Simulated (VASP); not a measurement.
# Band-edge properties of PtF2 (Fm-3m), part 2 of 3

Wanted: where the band edges of PtF2 lie, how heavy the carriers are and how strain moves the gap. The cell is generated by rule, not measured, and may not be a known phase.

VASP 6.6.1, plane waves and PAW; the level of theory is named at each step.

So far. Step 3 (Bands on a dense mesh): At 44.9 GPa the cell is away from the equilibrium volume of this level: left free, it would expand.

The structure was built from a prototype and need not be the compound's stable phase.

## 4. Bands with spin-orbit coupling

This step: PBEsol, spin-orbit coupling; plane waves and PAW (Pt, F); invented cell (VASP 6.6.1).

Spin-orbit coupling can split and shift the band edges, more so for heavy elements, so the bands are solved again with spinors.

The input, INCAR:

```
SYSTEM = PtF2
PREC = Accurate
ENCUT = 520
EDIFF = 1E-06
NELM = 100
ISMEAR = 0
SIGMA = 0.02
LREAL = .FALSE.
ALGO = Normal
GGA = PS
LNONCOLLINEAR = .TRUE.
MAGMOM = 0 0 0 0 0 0 0 0 0
NBANDS = 36
GGA_COMPAT = .FALSE.
LASPH = .TRUE.
LSORBIT = .TRUE.
LMAXMIX = 4
LORBIT = 11
LWAVE = .FALSE.
LCHARG = .FALSE.
KPAR = 4
ISIF = 2
```

The input, POSCAR:

```
PtF2
1.0
    0.0000000000      2.4978500000      2.4978500000
    2.4978500000      0.0000000000      2.4978500000
    2.4978500000      2.4978500000      0.0000000000
Pt F
1 2
Direct
    0.0000000000      0.0000000000      0.0000000000
    0.2500000000      0.2500000000      0.2500000000
    0.7500000000      0.7500000000      0.7500000000
```

The input, KPOINTS:

```
Automatic mesh
0
Gamma
10 10 10
0 0 0
```

The input, KPOINTS_OPT:

```
Line mode
16
Line-mode
Reciprocal
  0.00000000   0.00000000   0.00000000 GAMMA
  0.50000000   0.00000000   0.50000000 X

  0.50000000   0.00000000   0.50000000 X
  0.50000000   0.25000000   0.75000000 W

  0.50000000   0.25000000   0.75000000 W
  0.37500000   0.37500000   0.75000000 K

  0.37500000   0.37500000   0.75000000 K
  0.00000000   0.00000000   0.00000000 GAMMA

  0.00000000   0.00000000   0.00000000 GAMMA
  0.50000000   0.50000000   0.50000000 L

  0.50000000   0.50000000   0.50000000 L
  0.62500000   0.25000000   0.62500000 U

  0.62500000   0.25000000   0.62500000 U
  0.50000000   0.25000000   0.75000000 W

  0.50000000   0.25000000   0.75000000 W
  0.50000000   0.50000000   0.50000000 L

  0.50000000   0.50000000   0.50000000 L
  0.37500000   0.37500000   0.75000000 K

  0.62500000   0.25000000   0.62500000 U
  0.50000000   0.00000000   0.50000000 X
```

The projector-augmented-wave data sets are Pt and F (PBE family, release 64).

Launch:

```
$ mpirun -np 4 vasp_ncl
```

The log of the run:

```text
[... set-up lines as in an earlier step ...]
 entering main loop
       N       E                     dE             d eps       ncg     rms          rms(c)
DAV:   1     0.170129179442E+03    0.17013E+03   -0.13430E+04  3416   0.133E+03
DAV:   2    -0.421515847579E+01   -0.17434E+03   -0.16473E+03  3792   0.338E+02
DAV:   3    -0.122401719431E+02   -0.80250E+01   -0.78720E+01  3880   0.705E+01
DAV:   4    -0.122952768745E+02   -0.55105E-01   -0.55070E-01  3648   0.631E+00
DAV:   5    -0.122956958246E+02   -0.41895E-03   -0.41894E-03  3636   0.560E-01    0.262E+01
DAV:   6    -0.114823815399E+02    0.81331E+00   -0.23174E+00  3492   0.193E+01    0.179E+01
DAV:   7    -0.114530395944E+02    0.29342E-01   -0.24330E-01  3476   0.613E+00    0.103E+01
DAV:   8    -0.114456409280E+02    0.73987E-02   -0.17114E-02  3512   0.141E+00    0.155E+00
DAV:   9    -0.114443687140E+02    0.12722E-02   -0.21518E-03  3600   0.529E-01    0.355E-01
DAV:  10    -0.114443082487E+02    0.60465E-04   -0.32776E-04  3532   0.201E-01    0.890E-02
DAV:  11    -0.114443387812E+02   -0.30532E-04   -0.22220E-05  3464   0.411E-02    0.524E-02
DAV:  12    -0.114443389278E+02   -0.14664E-06   -0.28753E-06  3616   0.197E-02
   1 F= -.11444339E+02 E0= -.11444040E+02  d E =-.597591E-03  mag=    -0.0000    -0.0000     0.0000
 Start KPOINTS_OPT (optional k-point list driver)
k-point batch [1-47\160]
       N       E                     dE             ncg
DAV:   1     0.724865940792E+04   -0.29326E+05     3392
DAV:   2    -0.845849616359E+03   -0.80945E+04     3776
DAV:   3    -0.121092482234E+04   -0.36508E+03     3852
DAV:   4    -0.121352577312E+04   -0.26010E+01     3644
DAV:   5    -0.121354901765E+04   -0.23245E-01     3568
DAV:   6    -0.121354936311E+04   -0.34546E-03     3648
DAV:   7    -0.121354936913E+04   -0.60178E-05     3212
DAV:   8    -0.121354936934E+04   -0.21336E-06     2480
[...]
k-point batch [142-160\160]
       N       E                     dE             ncg
DAV:   1     0.266689326444E+05   -0.15362E+05     1384
DAV:   2     0.234729420702E+05   -0.31960E+04     1480
DAV:   3     0.233303471938E+05   -0.14259E+03     1636
DAV:   4     0.233293109585E+05   -0.10362E+01     1448
DAV:   5     0.233293022128E+05   -0.87457E-02     1444
DAV:   6     0.233293020844E+05   -0.12838E-03     1444
DAV:   7     0.233293020822E+05   -0.22391E-05     1332
DAV:   8     0.233293020821E+05   -0.70322E-07      980
```

Elapsed: 2.1 min, on 4 MPI ranks of Intel Xeon Platinum 8488C (Sapphire Rapids), shared host; peak memory 1.4 GiB.

From OUTCAR (step 4):

```text
The static configuration has the point symmetry O_h .

 Found     47 irreducible k-points:

   k-points           NKPTS =     47   k-points in BZ     NKDIM =     47   number of bands    NBANDS=     36

   NELECT =      24.0000    total number of electrons

 E-fermi :   7.7435

 k-point     1 :       0.0000    0.0000    0.0000
  band No.  band energies     occupation
    ...
     18       4.7621      1.00000
     19       4.7621      1.00000
     20       4.7621      1.00000
     21       7.6120      1.00000
     22       7.6120      1.00000
     23       8.4588      0.00000
     24       8.4588      0.00000
     25       8.4588      0.00000
     26       8.4588      0.00000
     27       9.1080      0.00000
    ...

 k-point     2 :       0.1000    0.0000    0.0000
  band No.  band energies     occupation
    ...
     16       1.5778      1.00000
     17       4.8274      1.00000
     18       4.8274      1.00000
     19       4.8803      1.00000
     20       4.8803      1.00000
     21       7.9890      0.00000
     22       7.9890      0.00000
     23       8.3450      0.00000
     24       8.3450      0.00000
     25       8.3708      0.00000
    ...

  Total        9.0699784      9.0699784      9.0699784      0.0000000     -0.0000000      0.0000000
  in kB      466.2166470    466.2166470    466.2166470      0.0000000     -0.0000000      0.0000000
  external PRESSURE =     466.2166470 kB  Pullay stress =       0.0000000 kB

 POSITION                                       TOTAL-FORCE (eV/Angst)
 -----------------------------------------------------------------------------------
      0.00000      0.00000      0.00000        -0.000000      0.000000      0.000000
      1.24893      1.24893      1.24893         0.000000      0.000000      0.000000
      3.74678      3.74678      3.74678        -0.000000     -0.000000     -0.000000
 -----------------------------------------------------------------------------------
    total drift:                                0.000000      0.000000      0.000000

  FREE ENERGIE OF THE ION-ELECTRON SYSTEM (eV)
  ---------------------------------------------------
  free  energy   TOTEN  =       -11.4443389278 eV

  energy  without entropy=      -11.4437413370  energy(sigma->0) =      -11.44404013

 Spin-Orbit-Coupling matrix elements
 Ion:    1  E_soc:     -1.0040840
 Ion:    2  E_soc:      0.0020581
 Ion:    3  E_soc:      0.0020581

 total charge
# of ion       s       p       d       tot
------------------------------------------
    1        0.402   0.446   8.169   9.017
    2        1.763   4.297   0.000   6.060
    3        1.763   4.297   0.000   6.060
--------------------------------------------------
tot          3.927   9.041   8.169  21.137

 magnetization (x)
# of ion       s       p       d       tot
------------------------------------------
    1       -0.000   0.000  -0.000  -0.000
    2        0.000   0.000   0.000   0.000
    3       -0.000   0.000   0.000  -0.000
--------------------------------------------------
tot         -0.000   0.000  -0.000  -0.000

 magnetization (y)
# of ion       s       p       d       tot
------------------------------------------
    1        0.000   0.000  -0.000  -0.000
    2        0.000   0.000   0.000   0.000
    3        0.000   0.000   0.000   0.000
--------------------------------------------------
tot          0.000   0.000  -0.000  -0.000

 magnetization (z)
# of ion       s       p       d       tot
------------------------------------------
    1       -0.000   0.000  -0.000  -0.000
    2        0.000   0.000   0.000   0.000
    3       -0.000   0.000   0.000  -0.000
--------------------------------------------------
tot         -0.000   0.000  -0.000  -0.000

[... 7 parts as in an earlier step ...]

[... 5 further parts left out ...]
```

LASPH is on here and off in scalar runs of this session, so a comparison with those holds both changes.

This step gave:

* bands: 36
* irreducible k-points: 47
* free energy (TOTEN): -11.44 eV
* energy at zero smearing: -11.44 eV
* Fermi energy: 7.744 eV
* pressure: 46.62 GPa

The spin moment in the PAW sphere vanishes on all atoms.

On-site spin-orbit energy by atom:

| atom | on-site spin-orbit energy (eV) |
| --- | --- |
| Pt1 | -1.00 |
| F2 | 0.00 |
| F3 | 0.00 |

Electronic bands along the path, in eV, zero at the Fermi level; # counts the bands kept:

| point | #15 | #16 | #17 | #18 | #19 | #20 | #21 | #22 |
| --- | --- | --- | --- | --- | --- | --- | --- | --- |
| Γ | -0.13 | -0.13 | 0.72 | 0.72 | 0.72 | 0.72 | 1.36 | 1.36 |
| 0.53 of the way | -0.24 | -0.24 | -0.13 | -0.13 | 0.45 | 0.45 | 2.83 | 2.83 |
| X | -1.50 | -1.50 | -0.55 | -0.55 | -0.07 | -0.07 | 6.38 | 6.38 |
| 0.47 of the way | -1.43 | -1.43 | -0.70 | -0.70 | -0.15 | -0.15 | 6.36 | 6.36 |
| W | -1.24 | -1.24 | -1.07 | -1.07 | -0.18 | -0.18 | 6.34 | 6.34 |
| 0.47 of the way | -1.28 | -1.28 | -0.95 | -0.95 | -0.12 | -0.12 | 6.28 | 6.28 |
| K | -1.30 | -1.30 | -0.88 | -0.88 | -0.04 | -0.04 | 6.23 | 6.23 |
| 0.47 of the way | -0.44 | -0.44 | -0.39 | -0.39 | 0.61 | 0.61 | 3.32 | 3.32 |
| Γ | -0.13 | -0.13 | 0.72 | 0.72 | 0.72 | 0.72 | 1.36 | 1.36 |
| 0.53 of the way | -0.53 | -0.53 | 0.26 | 0.26 | 0.89 | 0.89 | 2.44 | 2.44 |
| L | -1.47 | -1.47 | 0.04 | 0.04 | 0.79 | 0.79 | 5.16 | 5.16 |
| 0.53 of the way | -1.35 | -1.35 | -0.46 | -0.46 | 0.35 | 0.35 | 5.58 | 5.58 |
| U | -1.30 | -1.30 | -0.88 | -0.88 | -0.04 | -0.04 | 6.23 | 6.23 |
| 0.47 of the way | -1.29 | -1.29 | -0.94 | -0.94 | -0.11 | -0.11 | 6.27 | 6.27 |
| W | -1.24 | -1.24 | -1.07 | -1.07 | -0.18 | -0.18 | 6.34 | 6.34 |
| 0.47 of the way | -1.32 | -1.32 | -0.59 | -0.59 | 0.23 | 0.23 | 5.71 | 5.71 |
| L | -1.47 | -1.47 | 0.04 | 0.04 | 0.79 | 0.79 | 5.16 | 5.16 |
| 0.47 of the way | -1.38 | -1.38 | -0.35 | -0.35 | 0.43 | 0.43 | 5.48 | 5.48 |
| K | -1.30 | -1.30 | -0.88 | -0.88 | -0.04 | -0.04 | 6.23 | 6.23 |
| jump to U | -1.30 | -1.30 | -0.88 | -0.88 | -0.04 | -0.04 | 6.23 | 6.23 |
| 0.47 of the way | -1.45 | -1.45 | -0.65 | -0.65 | -0.12 | -0.12 | 6.36 | 6.36 |
| X | -1.50 | -1.50 | -0.55 | -0.55 | -0.07 | -0.07 | 6.38 | 6.38 |

Of the projections kept (Pt, F), the largest for each band there; the rest of the weight can lie on other orbitals:

| point | #15 | #16 | #17 | #18 | #19 | #20 | #21 | #22 |
| --- | --- | --- | --- | --- | --- | --- | --- | --- |
| Γ | Pt 0.73 | Pt 0.73 | Pt 0.71 | Pt 0.71 | Pt 0.71 | Pt 0.71 | Pt 0.72 | Pt 0.72 |
| X | Pt 0.97 | Pt 0.97 | Pt 0.77 | Pt 0.77 | Pt 0.79 | Pt 0.79 | Pt 0.67 | Pt 0.67 |
| W | Pt 0.92 | Pt 0.92 | Pt 0.88 | Pt 0.88 | Pt 0.78 | Pt 0.78 | Pt 0.69 | Pt 0.69 |
| K | Pt 0.92 | Pt 0.92 | Pt 0.84 | Pt 0.84 | Pt 0.78 | Pt 0.78 | Pt 0.68 | Pt 0.68 |
| Γ | Pt 0.73 | Pt 0.73 | Pt 0.71 | Pt 0.71 | Pt 0.71 | Pt 0.71 | Pt 0.72 | Pt 0.72 |
| L | Pt 0.96 | Pt 0.96 | Pt 0.72 | Pt 0.72 | Pt 0.72 | Pt 0.72 | Pt 0.63 | Pt 0.63 |

## 5. Orbitals for bands with HSE06

This step: PBE; plane waves and PAW (Pt, F); invented cell (VASP 6.6.1).

The hybrid starts from PBE orbitals, which saves many expensive cycles.

The input, INCAR:

```
SYSTEM = PtF2
PREC = Accurate
ENCUT = 520
EDIFF = 1E-05
NELM = 100
ISMEAR = 0
SIGMA = 0.02
LREAL = .FALSE.
ALGO = Normal
GGA = PE
NBANDS = 18
LORBIT = 11
LWAVE = .TRUE.
LCHARG = .FALSE.
KPAR = 4
```

POSCAR is that of step 4.

The input, KPOINTS:

```
Automatic mesh
0
Gamma
6 6 6
0 0 0
```

Launch:

```
$ mpirun -np 4 vasp_std
```

The log of the run:

```text
[banner, memory and clock lines left out]
running    4 mpi-ranks, on    1 nodes
 distrk:  each k-point on    1 cores,    4 groups
 distr:  one band on    1 cores,    1 groups

 POSCAR found type information on POSCAR PtF
 POSCAR found :  2 types and       3 ions
 LDA part: xc-table for (Slater+PW92), standard interpolation
 POSCAR, INCAR and KPOINTS ok, starting setup
 FFT: planning ... GRIDC
 FFT: planning ... GRID_SOFT
 FFT: planning ... GRID
 WAVECAR not read
 entering main loop
       N       E                     dE             d eps       ncg     rms          rms(c)
DAV:   1     0.139955586266E+03    0.13996E+03   -0.14171E+04   608   0.132E+03
DAV:   2    -0.530838186710E+01   -0.14526E+03   -0.14199E+03   678   0.301E+02
DAV:   3    -0.104515573797E+02   -0.51432E+01   -0.51186E+01   630   0.566E+01
DAV:   4    -0.104776726356E+02   -0.26115E-01   -0.26108E-01   616   0.445E+00
DAV:   5    -0.104778638647E+02   -0.19123E-03   -0.19123E-03   634   0.390E-01    0.225E+01
DAV:   6    -0.951932617329E+01    0.95854E+00   -0.31220E+00   596   0.203E+01    0.157E+01
DAV:   7    -0.949536394304E+01    0.23962E-01   -0.25682E-01   590   0.608E+00    0.945E+00
DAV:   8    -0.949261221947E+01    0.27517E-02   -0.15371E-02   602   0.131E+00    0.121E+00
DAV:   9    -0.949179160414E+01    0.82062E-03   -0.23652E-03   602   0.535E-01    0.770E-02
DAV:  10    -0.949191580905E+01   -0.12420E-03   -0.16033E-04   590   0.111E-01    0.173E-02
DAV:  11    -0.949191952773E+01   -0.37187E-05   -0.46176E-06   478   0.170E-02
   1 F= -.94919195E+01 E0= -.94908499E+01  d E =-.213933E-02
 writing wavefunctions
```

The job ended after 5.6 s (4 MPI ranks; peak memory 0.6 GiB; 18 s of CPU time).

OUTCAR, selected parts (step 5):

```text
   k-points           NKPTS =     16   k-points in BZ     NKDIM =     16   number of bands    NBANDS=     18

   NELECT =      24.0000    total number of electrons

 E-fermi :   7.7757

 k-point     1 :       0.0000    0.0000    0.0000
  band No.  band energies     occupation
    ...
      6       1.7672      2.00000
      7       1.7672      2.00000
      8       1.7672      2.00000
      9       5.0783      2.00000
     10       5.0783      2.00000
     11       7.9141      0.00000
     12       8.7511      0.00000
     13       8.7511      0.00000
     14       8.7511      0.00000
     15      19.0037      0.00000
    ...

  Total       10.7695836     10.7695836     10.7695836     -0.0000000      0.0000000      0.0000000
  in kB      553.5800566    553.5800566    553.5800566     -0.0000000      0.0000000      0.0000000
  external PRESSURE =     553.5800566 kB  Pullay stress =       0.0000000 kB

 POSITION                                       TOTAL-FORCE (eV/Angst)
 -----------------------------------------------------------------------------------
      0.00000      0.00000      0.00000         0.000000      0.000000     -0.000000
      1.24893      1.24893      1.24893        -0.000000     -0.000000     -0.000000
      3.74678      3.74678      3.74678         0.000000      0.000000      0.000000
 -----------------------------------------------------------------------------------
    total drift:                                0.000000      0.000000      0.000000

  FREE ENERGIE OF THE ION-ELECTRON SYSTEM (eV)
  ---------------------------------------------------
  free  energy   TOTEN  =        -9.4919195277 eV

  energy  without entropy=       -9.4897801985  energy(sigma->0) =       -9.49084986

[... 6 parts as in an earlier step ...]

[... 10 further parts left out ...]
```

The k-mesh is coarse for a metal.

Numbers from this step:

| Quantity | Value |
| --- | --- |
| SCF cycles | 11 |
| bands | 18 |
| irreducible k-points | 16 |
| free energy (TOTEN) | -9.492 eV |
| energy at zero smearing | -9.491 eV |
| Fermi energy | 7.776 eV |
| pressure | 55.36 GPa |

The run ends at a pressure of 55.36 GPa.

(Part 2 of 3 ends here.)

[Lines on the potential files, build, host, timing and source positions are cut from VASP's logs without a mark.]

[Logs are printed without paths, hosts, clocks, repeated set-up lines and the standing remarks that a program may print on its own settings, such as how far it seeks lower states.]

[Hosts, paths, dates, database ids (printed as entryN), source tags and the programs' standing remarks are cut or masked in the printed files.]

[In band tables of VASP the shares of atoms and orbitals are scaled to a sum of 1 inside the atoms' spheres.]
